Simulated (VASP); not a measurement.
## Rb3GeAs2Au3 (a cell with a defect): single point with PBEsol

Crystal: Rb3GeAs2Au3 (a cell with a defect).

```
Rb Au As Ge
1.0
     3.28921    5.75562   -0.16968
    -3.33527    5.78221   -0.10418
    -3.39342    1.75884    7.09387
Rb Au As Ge
3 3 2 1
Direct
  0.49995 0.00528 0.50745
  0.07195 0.83367 0.26092
  0.90553 0.15644 0.75021
  0.49095 0.51176 0.99348
  0.99244 0.50088 0.00711
  0.52960 0.97325 0.98390
  0.23774 0.52107 0.74198
  0.74367 0.48755 0.26591
  0.38184 0.24154 0.10974
```

The cell was built by a generator and needn't be a form met in nature.

```json
{"Program": "VASP 6.6.1", "Task": "single point", "Functional": "PBEsol", "Potentials or basis": "VASP PAW PBE potentials, release 64 (Rb_sv, Au, As, Ge_d)", "Cutoff": "520 eV", "k mesh": "3 × 3 × 2", "Occupations": "fermi-dirac, width 0.05 eV", "Spin": "no spin polarisation"}
```

The pressure is 5.0 GPa. The largest force is 6.189 eV/Å and the band gap on the k mesh is none (metal or under the smearing width).

Forces in eV/Å, atoms in the order of the input:
```
Rb  -0.091 -0.090  1.523
Rb   0.053  0.083 -0.003
Rb  -0.035  0.191 -0.019
Au  -0.283  5.399 -1.362
Au  -5.306 -2.832 -1.459
Au   3.185 -1.937 -1.074
As   0.168 -0.434 -0.209
As   0.068  0.137 -1.660
Ge   2.241 -0.517  4.262
```

Stress tensor (GPa, compression positive):
```
5.80 0.67 0.32
0.67 5.87 0.22
0.32 0.22 3.40
```

Levels at points of the mesh, in eV from the Fermi level:
| k point | band 39 | band 40 | band 41 | band 42 | band 43 | band 44 | band 45 | band 46 |
| --- | --- | --- | --- | --- | --- | --- | --- | --- |
| (0.00, 0.00, 0.00) | -2.29 | -2.23 | -1.98 | -0.25 | -0.10 | 0.03 | 0.78 | 0.95 |
| (0.00, 0.00, 0.50) | -2.45 | -2.36 | -2.33 | -0.34 | 0.02 | 0.94 | 1.20 | 1.32 |

Wall time 23 min on 1 thread of Intel(R) Xeon(R) Platinum 8259CL CPU @ 2.50GHz (Skylake/Cascade Lake), with other jobs on the host, peak memory 0.47 GiB.

Caveat: the k mesh is coarse (spacing up to 0.44 Å⁻¹), so the values aren't converged; the PAW data sets were made with another functional, which shifts forces and pressure a little. The run has no spin-orbit coupling, so splittings on Au are missing.
